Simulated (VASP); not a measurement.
Level of theory: PBE GGA, VASP's PBE PAW potentials (set 64) (plane waves; VASP).

Gaps are without spin-orbit coupling.

The volume per atom comes out as 11.75 Å^3/atom and the band gap (over mesh and band path) is 1.25 eV. The smallest direct gap (over mesh and band path) is 3.39 eV and the Hill bulk modulus is 162 GPa. The Hill shear modulus comes out as 163 GPa.

Which relaxed crystal gives these values?
(A) YN, Fm-3m (225)
(B) BP, F-43m (216)
(C) LiBr, Fm-3m (225)
(D) KZnF3, Pm-3m (221)

B, BP, F-43m (216)
